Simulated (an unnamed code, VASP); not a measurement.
# TaV2 (TaV2 in the C11b ordering): VASP beside the unnamed code, part 2 of 2

Wanted: the spread between two codes on one cell, functional and k mesh. The cell is generated by rule, not measured, and may not be a known phase. The cell is taken from a series of runs on this material, whose earlier steps may have relaxed, scaled, displaced or heated it; both programs get it as it stands.

VASP 6.6.1 and the unnamed code.

So far: The structure; VASP: relaxation of cell and atoms, PBEsol.

The structure was built from a prototype and need not be the compound's stable phase.

**3. The unnamed code: relaxation of cell and atoms, PBEsol**

Level of this step: the unnamed code beside VASP: Kohn-Sham DFT, plane waves, PBEsol (unnamed code).

The unnamed code runs on its default PAW (the set named soft_2) files.

The same cell, functional, mesh and smearing now go to the unnamed code, which takes its cutoff from its data sets.

Contents of input.yaml:

```yaml
crystal:
  lattice:
    - [3.0505999876, 0.0, -1.6282e-06]
    - [0.0, 3.0505999876, -1.6282e-06]
    - [1.5253024996, 1.5253024996, 4.6949693226]
  atoms:
    - { symbol: Ta, position: [0.0, 0.0, 0.0] }
    - { symbol: V, position: [0.6785648947, 0.6785648947, 0.6428702107] }
    - { symbol: V, position: [0.3214351053, 0.3214351053, 0.3571297893] }
kpoints:
  mp_grid: { grid: [10, 10, 10] }
hamiltonian:
  xc: pbesol
scf:
  occupations: { method: gaussian, width: 0.1 }
output:
  forces: true
  stress: true
  eigenvalues: true
  write_density: true
  write_potential: true
  elf: true
  volumetric_format: npy
relax:
  adjacent_minimum: "off"
  f_tol: 0.005
  max_steps: 80
  cell: { stress_tol: 0.05 }
```

Launch:

```console
dft run input.yaml --threads 4 --pin off --max-ram 8192MiB --backend cpu --events-out ev --progress --plain --runs-dir out
```

Numbers of over 12 decimals in the logs are rounded to 6 here.

What it wrote:

```text
Engine: dft, x86_64-unknown-linux-gnu
Pseudopotentials: kind: paw
Pseudopotential: Ta, paw, valence charge 13, recommended cutoff 420 eV (normal), Ta.paw
Pseudopotential: V, paw, valence charge 13, recommended cutoff 420 eV (normal), V.paw
Functional definition: PBEsol
  exchange = pbesol_x
  correlation = pbesol_c
Crystal: 3 atoms, lattice volume = 43.692 Å³
Basis set: ecut = 420 eV, 867 PW (Γ), exchange–correlation on 48×48×72 points (8 copies of the dense FFT grid, shifted against one another)
Bands: 24, of which v1, the nominal top of the filled ones, is band 20 counted from 1 (19 counted from 0)
Symmetry: 16 space group operations
Space group: I4/mmm (ITA 139), of the structure as read, at distance tolerance 3.5e-5 Å
k-points: 102 of 1000
Non-local potential: Ta, projectors of the file, l = 0: 3, l = 1: 2, l = 2: 2, l = 3: 1
Non-local potential: V, projectors of the file, l = 0: 3, l = 1: 2, l = 2: 3, l = 3: 1
PAW form: soft (Blöchl's): semilocal exchange-correlation on the pseudo side does not see the compensation charge
PAW frozen core: Ta, regenerated for the run's functional, and the local potential with it (the file was generated under x = pbe(κ = 0.804, μ = 0.219515), c = pbe(β = 0.066725))
PAW frozen core: V, regenerated for the run's functional, and the local potential with it (the file was generated under x = pbe(κ = 0.804, μ = 0.219515), c = pbe(β = 0.066725))
PAW one-centre angular grid: Ta, 590 points (default); XC on 64 Gauss nodes
PAW one-centre angular grid: V, 590 points (default); XC on 64 Gauss nodes
Initial density: superposition of atomic densities (neutral atoms: chi_scale 0, normalization atom), corrected by the library's trained network
Initial wavefunctions: pseudopotential atomic-orbital guess
Functional: x = pbesol(κ = 0.804, μ = 0.123457), c = pbesol(β = 0.046)
SCF iter   1: F=—  HF=-15577.039039 eV  |F-HF|=—  |Δ(HF+E_count)|=         —  Δρ=7.39e-3  dr2=8.20e-2  ethr=1.77e-3  ⟨swp⟩=4.1  Hψ=9334  notcnv=0
preconditioner: auto → Kerker (q_TF=auto, 2.677 Å⁻¹)  [metal: Δε(μ)=0.006 eV  Ē_g=3.519 eV  σ=0.100 eV  W_gap=0.04  n_scr=12 (ndim 8)  ℏωp=21.8 eV  f_vac=0.000  D(μ)=3.89/eV (n_scr^D=50)]
SCF iter   2: F=—  HF=-15577.031084 eV  |F-HF|=—  |Δ(HF+E_count)|=   7.96e-3  Δρ=3.97e-3  dr2=2.21e-2  ethr=2.10e-4  ⟨swp⟩=1.0  Hψ=3264  notcnv=0
SCF iter   3: F=—  HF=-15577.027219 eV  |F-HF|=—  |Δ(HF+E_count)|=   3.86e-3  Δρ=6.65e-4  dr2=3.30e-4  ethr=5.68e-5  ⟨swp⟩=2.0  Hψ=3038  notcnv=0
SCF iter   4: F=—  HF=-15577.027113 eV  |F-HF|=—  |Δ(HF+E_count)|=   1.06e-4  Δρ=2.08e-4  dr2=2.31e-5  ethr=8.47e-7  ⟨swp⟩=2.0  Hψ=3169  notcnv=0
SCF iter   5: F=—  HF=-15577.027101 eV  |F-HF|=—  |Δ(HF+E_count)|=   1.21e-5  Δρ=6.75e-5  dr2=1.98e-6  ethr=5.91e-8  ⟨swp⟩=2.2  Hψ=3435  notcnv=0
SCF iter   6: F=-15577.027101 eV  HF=-15577.027101 eV  |F-HF|=4.33e-8  |Δ(HF+E_count)|=   3.37e-7  Δρ=1.19e-5  dr2=6.20e-8  ethr=2.56e-10  ⟨swp⟩=7.2  Hψ=15193  notcnv=0
SCF 1 converged in 6 iterations: F = -15577.027101 eV  dr2 = 6.20e-8
  greatest PAW one-centre occupation: 1.000 electrons in one spin orbital (limit 2), on the Ta atom at site 0 (counted from 0), in its partial waves of l = 0
relax step   1: F+E_penalty+E_count = -15577.02710065 eV  Δ(F+E_penalty+E_count) = +0.000e0 eV  max|allowed force component| = 7.720e-2 eV/Å  Δτ_max = 0.0000 Å  P = -0.125 GPa  Ω = 43.692 Å³  (6 SCF iters, dr2 threshold 1.00e-7 eV, accepted)
[...]
relax step   3: F+E_penalty+E_count = -15577.02776962 eV  Δ(F+E_penalty+E_count) = +1.394e-4 eV  max|allowed force component| = 3.024e-2 eV/Å  Δτ_max = 0.0046 Å  P = -0.508 GPa  Ω = 43.781 Å³  energy of the carried Pulay correction = -3.681e-5 eV  (6 SCF iters, dr2 threshold 3.00e-7 eV, rejected (line search))
[...]
relax step   4: F+E_penalty+E_count = -15577.02807666 eV  Δ(F+E_penalty+E_count) = -1.676e-4 eV  max|allowed force component| = 4.851e-4 eV/Å  Δτ_max = 0.0020 Å  P = +0.028 GPa  Ω = 43.663 Å³  energy of the carried Pulay correction = +1.194e-5 eV  (8 SCF iters, accepted)
[...]
relax step   5: F+E_penalty+E_count = -15577.02807640 eV  Δ(F+E_penalty+E_count) = +2.601e-7 eV  max|allowed force component| = 4.986e-4 eV/Å  Δτ_max = 0.0000 Å  P = +0.027 GPa  Ω = 43.663 Å³  stress off target by 2.78e-2 GPa  SCF on the basis re-selected at this cell (its energy is not comparable with the rows above)  (7 SCF iters)
basis re-selected at this cell: Δ(F+E_penalty+E_count) = +2.601e-7 eV, ΔP = -0.001 GPa vs the last step (what re-selecting the basis moved, of the pressure what is left beyond the Pulay correction that the steps carried, after the strain that the cell walked since its last selection, with what the two solves' SCF thresholds leave and, on support functions, any second-order correction that the steps lacked; it is no m [...]
SCF converged after 7 iterations
Free energy (F): -15577.028076 eV
Harris-Foulkes:  -15577.028076 eV  (|F-HF|=3.64e-12)
Internal energy: -15577.008577 eV  (E = F + TS)
E sigma→0 (E₀):  -15577.018327 eV
Entropy (-TS):   -0.019499 eV (-6.500 meV/atom)
Fermi energy:    17.880533 eV
--- Per-component energies (eV) ---
  E_band       = -365.189227
  E_kinetic    = 1041.361321
  E_local      = -2348.257451  (includes V_loc(G=0)·N_el)
  E_nonlocal   = -69.634360
  E_hartree    = 1028.388490
  E_xc         = -476.798067
  E_vxc        = -534.670667  (∫ρ·V_xc dr)
  E_paw        = -10445.926117  (= ΣΔE_a)
  E_vpaw       = -510.765688  (= ΣTr[D̂ρ^β])
  E_aug_tail   = 0.000640  (compensation charges beyond the density's cutoff)
  E_ewald      = -4306.656038
  E_core_change = 0.513005  (= ΣΔE_core)
  E_smearing   = -0.019499  (= −TS)
  E_closure    = -0.000000  (closes the sum)
  Σ components = -15577.028076   (vs F -15577.028076, Δ=0.00e0)
--- Forces (eV/Å), atoms counted from 1 ---
  atom   1  Ta     0.00000000    -0.00000000     0.00000000
  atom   2  V      0.00000000     0.00000000     0.00049863
  atom   3  V     -0.00000000    -0.00000000    -0.00049863
  max |Σ_I F_I| component: 1.08e-19 eV/Å
--- Stress (GPa, compression-positive) ---
        0.027782       0.000000      -0.000000
        0.000000       0.027782      -0.000000
       -0.000000      -0.000000       0.025941
  P = ⅓ Tr σ = 0.0272 GPa (0.272 kbar)
--- Band table (eV; the first three rows and the last of 102) ---
  k-point 0: bands = [... 16 lower, 15.8367, 18.3157, 18.3356, 18.3356, 19.5616, 19.5616, 20.5684, 20.6212]
  k-point 1: bands = [... 16 lower, 16.1485, 18.3294, 18.3294, 18.3412, 19.3466, 19.3466, 20.4787, 20.6291]
  k-point 2: bands = [... 16 lower, 16.7059, 18.3143, 18.3143, 18.4132, 18.9987, 18.9987, 20.2186, 20.5876]
  k-point 101: bands = [... 16 lower, 16.7045, 17.0230, 17.1011, 18.4882, 19.0272, 20.2381, 20.5588, 20.5796]
--- Relaxed structure (4 steps of the walk, 3 accepted, 1 SCFs on fresh bases) ---
  F+E_penalty+E_count = -15577.02807640 eV   max|allowed force component| = 4.986e-4 eV/Å   (the final SCF, on the basis selected at the relaxed cell)
  cell:  # Å, volume = 43.6633 Å³
    - [3.056536, -4.3534734279619e-13, -1.6313513305486076e-6]
    - [-4.3534734279639504e-13, 3.056536, -1.6313513305489917e-6]
    - [1.528270, 1.528270, 4.673658]
  atoms:
    - { symbol: Ta, position: [0, 0, 0] }
    - { symbol: V, position: [0.677800, 0.677800, 0.644401] }
    - { symbol: V, position: [0.322200, 0.322200, 0.355599] }
```

Run time: 6.8 s. Hardware: 4 threads of Intel Xeon Platinum 8375C at 2.90GHz (Ice Lake), shared host; peak memory 0.51 GiB.

**4. Comparison**

Known differences besides the potentials themselves: the data sets hold 39 valence electrons in the unnamed code (on its default PAW (the set named soft_2) files) and 37 in VASP; the cutoff is 420 eV in the unnamed code and 600 eV in VASP; the unnamed code makes its cores anew for this functional, VASP keeps those of its PBE data sets; the unnamed code adds a Pulay correction to the stress that steers its cell, VASP none. Total energies have different zeros and are not compared.

Compared:

| quantity | unnamed code | VASP | difference |
| --- | --- | --- | --- |
| volume (Å³) | 43.66 | 43.71 | -0.10 % |
| edge a after relaxation, in the typed setting (Å) | 3.057 | 3.057 | -0.03 % |
| edge c after relaxation, in the typed setting (Å) | 5.149 | 5.151 | -0.04 % |

**5. Results**

| Quantity | Value |
| --- | --- |
| difference in volume (relaxation of cell and atoms, PBEsol) | -0.096 % |

In words: The difference in volume is -0.096 % (relaxation of cell and atoms, PBEsol), within the 1.2 % picked in this series as the mark of a large difference, as far as the stopping tolerances let one tell. The data sets hold unlike numbers of valence electrons (39 in the unnamed code and 37 in VASP), so part of the differences may come from the potentials. How closely two codes agree says nothing of how well the functional describes the real material.

[Lines on the potential files, build, host, timing and source positions are cut from VASP's logs without a mark.]

[Logs are printed without paths, hosts, clocks, repeated set-up lines and the standing remarks that a program may print on its own settings, such as how far it seeks lower states.]

[Hosts, paths, dates, database ids (printed as entryN), source tags and the programs' standing remarks are cut or masked in the printed files.]

[VASP runs that did not converge can be left out without a line of their own.]
